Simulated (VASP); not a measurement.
These are PBEsol GGA, VASP's PBE PAW potentials (set 64) (plane waves; VASP) values and carry that method's errors.

VASP ran on this input.

POSCAR:
```
ZnTe
6.3073990
  0.0000000000   0.4807692431   0.4807692431
  0.5000000128   0.0000000000   0.4807692431
  0.5000000128   0.4807692431   0.0000000000
Zn Te
1 1
Direct
  0.0000000000   0.0000000000   0.0000000000
  0.2500000000   0.2500000000   0.2500000000
```

File KPOINTS:
```
Automatic mesh
0
gamma
 8 8 8
0 0 0
```

### INCAR
```
# general
SYSTEM  = ZnTe
PREC    = Accurate
ENCUT   = 480
LREAL   = .False.
LASPH   = .True.

# electronic loop
EDIFF   = 1E-7
NELM    = 100
ALGO    = Normal
LMAXMIX = 4

# smearing
ISMEAR  = 0
SIGMA   = 0.05

# functional
GGA     = PS

# ions
ISIF    = 2

# output
LWAVE   = .False.
LCHARG  = .False.
```

POTCAR, in this order: Zn Te (PBE.64 set). Program: vasp_std.

Unless said otherwise, spin-orbit coupling is left out, though it shifts the bands of the heavy elements here.

Problem. Predict the energy per atom (σ→0), pressure, band gap (on the k-mesh).

Solution. 
```
Property                           Value
------------------------  --------------
energy per atom (σ→0)     -2.949 eV/atom
band gap (on the k-mesh)         1.00 eV
pressure                       -1.69 GPa
```

### OSZICAR
```
...
DAV:   7    -0.590106843016E+01    0.12012E-01   -0.12521E-01  1704   0.430E+00    0.153E+00
DAV:   8    -0.589877387425E+01    0.22946E-02   -0.45749E-03  1949   0.723E-01    0.377E-01
DAV:   9    -0.589866116555E+01    0.11271E-03   -0.81099E-04  1815   0.435E-01    0.122E-01
DAV:  10    -0.589866699221E+01   -0.58267E-05   -0.11807E-04  1797   0.122E-01    0.855E-02
DAV:  11    -0.589868885481E+01   -0.21863E-04   -0.36944E-05  1647   0.385E-02    0.134E-02
DAV:  12    -0.589869015193E+01   -0.12971E-05   -0.46554E-06  1935   0.325E-02    0.168E-02
DAV:  13    -0.589869011916E+01    0.32770E-07   -0.83362E-07  1739   0.977E-03
   1 F= -.58986901E+01 E0= -.58986901E+01  d E =-.105348E-15
```

The compound is ZnTe in the zinc blende structure. This cell was strained or had an atom moved on purpose.
